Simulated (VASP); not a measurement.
OSZICAR of a VASP run on LiMg31O32:

OSZICAR:
```
       N       E                     dE             d eps       ncg     rms          rms(c)
DAV:   1     0.224377670696E+04    0.22438E+04   -0.12116E+05   652   0.125E+03
DAV:   2    -0.162271191839E+03   -0.24060E+04   -0.23101E+04   912   0.324E+02
DAV:   3    -0.420784697163E+03   -0.25851E+03   -0.25595E+03   736   0.114E+02
DAV:   4    -0.425872776597E+03   -0.50881E+01   -0.50766E+01   728   0.176E+01
DAV:   5    -0.425924988314E+03   -0.52212E-01   -0.52193E-01   704   0.180E+00    0.371E+01
RMM:   6    -0.383464197122E+03    0.42461E+02   -0.19056E+02   636   0.288E+01    0.115E+01
RMM:   7    -0.384112308806E+03   -0.64811E+00   -0.12842E+01   636   0.667E+00    0.791E+00
RMM:   8    -0.384267013859E+03   -0.15471E+00   -0.17207E+00   636   0.318E+00    0.707E+00
RMM:   9    -0.384010027689E+03    0.25699E+00   -0.76471E-01   636   0.225E+00    0.322E+00
RMM:  10    -0.383927814042E+03    0.82214E-01   -0.13959E-01   636   0.884E-01    0.138E+00
RMM:  11    -0.383911190488E+03    0.16624E-01   -0.28547E-02   636   0.391E-01    0.948E-01
RMM:  12    -0.383906022831E+03    0.51677E-02   -0.13645E-02   636   0.241E-01    0.587E-01
RMM:  13    -0.383904587635E+03    0.14352E-02   -0.54527E-03   636   0.141E-01    0.391E-01
RMM:  14    -0.383904834024E+03   -0.24639E-03   -0.25448E-03   638   0.111E-01    0.225E-01
RMM:  15    -0.383905018521E+03   -0.18450E-03   -0.12490E-03   638   0.802E-02    0.111E-01
RMM:  16    -0.383905195634E+03   -0.17711E-03   -0.12108E-03   648   0.744E-02    0.717E-02
RMM:  17    -0.383905216248E+03   -0.20613E-04   -0.21378E-04   635   0.343E-02    0.463E-02
RMM:  18    -0.383905290141E+03   -0.73894E-04   -0.17326E-04   637   0.347E-02    0.432E-02
RMM:  19    -0.383905344879E+03   -0.54738E-04   -0.12513E-04   634   0.280E-02    0.399E-02
RMM:  20    -0.383905301169E+03    0.43710E-04   -0.29008E-05   425   0.175E-02    0.398E-02
RMM:  21    -0.383905449025E+03   -0.14786E-03   -0.36333E-04   712   0.508E-02    0.550E-02
RMM:  22    -0.383905317904E+03    0.13112E-03   -0.17125E-04   644   0.421E-02    0.485E-02
RMM:  23    -0.383905346567E+03   -0.28663E-04   -0.81654E-06   378   0.899E-03    0.446E-02
RMM:  24    -0.383905484354E+03   -0.13779E-03   -0.39091E-04   699   0.540E-02    0.619E-02
RMM:  25    -0.383905609747E+03   -0.12539E-03   -0.18705E-04   651   0.342E-02    0.666E-02
RMM:  26    -0.383905656880E+03   -0.47133E-04   -0.21198E-05   394   0.133E-02    0.635E-02
RMM:  27    -0.383905706909E+03   -0.50029E-04   -0.33405E-05   442   0.146E-02    0.655E-02
RMM:  28    -0.383905711723E+03   -0.48143E-05   -0.54099E-06   376   0.646E-03
   1 F= -.38390571E+03 E0= -.38387254E+03  d E =-.383906E+03  mag=     1.0000
       N       E                     dE             d eps       ncg     rms          rms(c)
DAV:   1    -0.384153515243E+03   -0.24781E+00   -0.46859E+01   712   0.185E+01    0.132E+00
RMM:   2    -0.384223414301E+03   -0.69899E-01   -0.91803E-01   636   0.245E+00    0.954E-01
RMM:   3    -0.384215924544E+03    0.74898E-02   -0.59523E-02   636   0.667E-01    0.467E-01
RMM:   4    -0.384210364012E+03    0.55605E-02   -0.11203E-02   636   0.237E-01    0.240E-01
RMM:   5    -0.384208248711E+03    0.21153E-02   -0.10992E-02   636   0.211E-01    0.117E-01
RMM:   6    -0.384208212715E+03    0.35996E-04   -0.12122E-03   636   0.799E-02    0.540E-02
RMM:   7    -0.384208226728E+03   -0.14013E-04   -0.18714E-04   617   0.318E-02    0.338E-02
RMM:   8    -0.384208251718E+03   -0.24990E-04   -0.11889E-04   623   0.266E-02    0.221E-02
RMM:   9    -0.384208265329E+03   -0.13611E-04   -0.39058E-05   465   0.156E-02    0.154E-02
RMM:  10    -0.384208277378E+03   -0.12049E-04   -0.38451E-05   468   0.156E-02    0.122E-02
RMM:  11    -0.384208285987E+03   -0.86084E-05   -0.19722E-05   391   0.112E-02
   2 F= -.38420829E+03 E0= -.38417102E+03  d E =-.302574E+00  mag=     1.0000
       N       E                     dE             d eps       ncg     rms          rms(c)
DAV:   1    -0.384237577358E+03   -0.29300E-01   -0.16873E+01   704   0.112E+01    0.679E-01
RMM:   2    -0.384261937920E+03   -0.24361E-01   -0.32152E-01   636   0.148E+00    0.371E-01
RMM:   3    -0.384260160735E+03    0.17772E-02   -0.19268E-02   636   0.390E-01    0.231E-01
RMM:   4    -0.384258521223E+03    0.16395E-02   -0.43443E-03   636   0.146E-01    0.130E-01
RMM:   5    -0.384257905209E+03    0.61601E-03   -0.31647E-03   636   0.117E-01    0.417E-02
RMM:   6    -0.384257941472E+03   -0.36263E-04   -0.30084E-04   634   0.424E-02    0.247E-02
RMM:   7    -0.384257964420E+03   -0.22949E-04   -0.97651E-05   624   0.244E-02    0.174E-02
RMM:   8    -0.384257978809E+03   -0.14388E-04   -0.41674E-05   488   0.159E-02    0.143E-02
RMM:   9    -0.384257988296E+03   -0.94877E-05   -0.21746E-05   404   0.115E-02
   3 F= -.38425799E+03 E0= -.38421958E+03  d E =-.352277E+00  mag=     1.0000
       N       E                     dE             d eps       ncg     rms          rms(c)
DAV:   1    -0.384269382718E+03   -0.11404E-01   -0.42200E+00   728   0.593E+00    0.292E-01
RMM:   2    -0.384276377575E+03   -0.69949E-02   -0.82605E-02   636   0.781E-01    0.132E-01
RMM:   3    -0.384276145654E+03    0.23192E-03   -0.46356E-03   636   0.199E-01    0.962E-02
RMM:   4    -0.384275927409E+03    0.21824E-03   -0.93601E-04   636   0.711E-02    0.637E-02
RMM:   5    -0.384275823158E+03    0.10425E-03   -0.42294E-04   636   0.468E-02    0.150E-02
RMM:   6    -0.384275829229E+03   -0.60706E-05   -0.53841E-05   564   0.181E-02
   4 F= -.38427583E+03 E0= -.38423730E+03  d E =-.178409E-01  mag=     1.0000
       N       E                     dE             d eps       ncg     rms          rms(c)
DAV:   1    -0.384275235117E+03    0.58804E-03   -0.32417E+00   728   0.519E+00    0.255E-01
RMM:   2    -0.384280565631E+03   -0.53305E-02   -0.62940E-02   636   0.680E-01    0.114E-01
RMM:   3    -0.384280385297E+03    0.18033E-03   -0.34976E-03   636   0.172E-01    0.828E-02
RMM:   4    -0.384280220750E+03    0.16455E-03   -0.71289E-04   636   0.619E-02    0.547E-02
RMM:   5    -0.384280145757E+03    0.74993E-04   -0.30040E-04   636   0.393E-02    0.126E-02
RMM:   6    -0.384280149301E+03   -0.35439E-05   -0.37336E-05   476   0.149E-02
   5 F= -.38428015E+03 E0= -.38424159E+03  d E =-.221610E-01  mag=     1.0000
       N       E                     dE             d eps       ncg     rms          rms(c)
DAV:   1    -0.384280164927E+03   -0.19170E-04   -0.19767E-02   794   0.403E-01    0.201E-02
RMM:   2    -0.384280195814E+03   -0.30887E-04   -0.37971E-04   635   0.528E-02    0.961E-03
RMM:   3    -0.384280194279E+03    0.15356E-05   -0.21461E-05   394   0.134E-02    0.687E-03
RMM:   4    -0.384280193172E+03    0.11068E-05   -0.41169E-06   374   0.489E-03
   6 F= -.38428019E+03 E0= -.38424163E+03  d E =-.222049E-01  mag=     1.0000
       N       E                     dE             d eps       ncg     rms          rms(c)
DAV:   1    -0.384282067147E+03   -0.18729E-02   -0.85419E-01   728   0.269E+00    0.129E-01
RMM:   2    -0.384283443053E+03   -0.13759E-02   -0.16237E-02   636   0.353E-01    0.559E-02
RMM:   3    -0.384283385459E+03    0.57594E-04   -0.87833E-04   636   0.885E-02    0.406E-02
RMM:   4    -0.384283340762E+03    0.44697E-04   -0.22611E-04   634   0.344E-02    0.273E-02
RMM:   5    -0.384283325552E+03    0.15210E-04   -0.61720E-05   582   0.180E-02    0.642E-03
RMM:   6    -0.384283326282E+03   -0.72959E-06   -0.67486E-06   380   0.629E-03
   7 F= -.38428333E+03 E0= -.38424476E+03  d E =-.313311E-02  mag=     1.0000
       N       E                     dE             d eps       ncg     rms          rms(c)
DAV:   1    -0.384283362188E+03   -0.36636E-04   -0.35943E-01   728   0.174E+00    0.837E-02
RMM:   2    -0.384283943379E+03   -0.58119E-03   -0.68407E-03   636   0.229E-01    0.364E-02
RMM:   3    -0.384283919855E+03    0.23525E-04   -0.37101E-04   636   0.574E-02    0.266E-02
RMM:   4    -0.384283901705E+03    0.18150E-04   -0.94501E-05   601   0.221E-02    0.182E-02
RMM:   5    -0.384283894838E+03    0.68670E-05   -0.27005E-05   403   0.118E-02
   8 F= -.38428389E+03 E0= -.38424533E+03  d E =-.370167E-02  mag=     1.0000
       N       E                     dE             d eps       ncg     rms          rms(c)
DAV:   1    -0.384284285645E+03   -0.38394E-03   -0.19378E-01   728   0.129E+00    0.638E-02
RMM:   2    -0.384284611516E+03   -0.32587E-03   -0.37408E-03   636   0.169E-01    0.301E-02
RMM:   3    -0.384284604047E+03    0.74686E-05   -0.21198E-04   636   0.429E-02    0.213E-02
RMM:   4    -0.384284594001E+03    0.10046E-04   -0.37430E-05   460   0.143E-02    0.132E-02
RMM:   5    -0.384284588327E+03    0.56738E-05   -0.23554E-05   389   0.111E-02
   9 F= -.38428459E+03 E0= -.38424602E+03  d E =-.693489E-03  mag=     1.0000
       N       E                     dE             d eps       ncg     rms          rms(c)
DAV:   1    -0.384284554790E+03    0.39211E-04   -0.11202E-01   728   0.980E-01    0.485E-02
RMM:   2    -0.384284744864E+03   -0.19007E-03   -0.21691E-03   636   0.129E-01    0.225E-02
RMM:   3    -0.384284741321E+03    0.35426E-05   -0.12333E-04   636   0.327E-02    0.160E-02
RMM:   4    -0.384284735898E+03    0.54236E-05   -0.21280E-05   410   0.108E-02
  10 F= -.38428474E+03 E0= -.38424617E+03  d E =-.841060E-03  mag=     1.0000
```

**Question.** Which electronic solver shows in the log?

**Answer.** It is blocked Davidson (ALGO = Normal, or the opening steps of other solvers) and then RMM-DIIS (ALGO = Fast or VeryFast). The INCAR had ALGO = Fast.

**Question.** How was spin treated?

**Answer.** Collinear spin (ISPIN = 2): the summary line carries one mag value, 1.00 μB in the cell.

**Question.** Can the final energy be trusted as converged?

**Answer.** The run converged. It stopped with EDIFF = 1E-5, NELM = 100, NSW = 60 and EDIFFG = -0.03 after 10 ionic steps (PBE GGA, plane waves, VASP's PBE PAW potentials (set 64)).  The cell is charged, with a uniform compensating background. The supercell is sampled at Γ alone, which is coarse: total energies, pressure and levels can be off, energies of defects by several tenths of an eV.

The cell is a supercell with a defect, built from MgO (rock salt): Li_Mg, charge +2. Li on a Mg site is an acceptor, so this charge isn't a bound state of the defect: the missing electrons leave holes in the valence band, which PBE spreads over all the oxygen atoms here. The total moment is imposed (NUPDOWN), so this need not be the lowest spin state.
